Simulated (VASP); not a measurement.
Data:

```
CELL_PARAMETERS angstrom
      0.00000     2.21610     2.17162
      2.17454     0.00000     2.17162
      2.17454     2.21610     0.00000
ATOMIC_POSITIONS crystal
  Ta 0.00000 0.00000 0.00000
  C  0.47910 0.52090 0.52090
```

Method: PBE GGA, VASP's PBE PAW potentials (set 64) (plane waves; VASP). Settings: 520 eV cut-off, 13×13×13 Γ-centred mesh, first-order Methfessel-Paxton smearing of 0.10 eV, potentials Ta_pv C.

Unless said otherwise, spin-orbit coupling is left out, though it shifts the bands of the heavy elements here.

### Question
What does the run give for the energy per atom (σ→0), pressure, band gap (on the k-mesh) with the smallest direct gap where there is one?

### Answer

```
Property                                                     Value
------------------------  ----------------------------------------
band gap (on the k-mesh)  none (metal, semimetal or under 0.01 eV)
energy per atom (σ→0)                              -11.001 eV/atom
pressure                                                 28.36 GPa
```

Only differences to runs with the same potentials and settings are physical.

The compound is TaC in the rock salt structure. The cell was not relaxed at this level, atoms are displaced from their ideal sites. The electron count is odd and the run is not spin-polarised, which forces a metal.
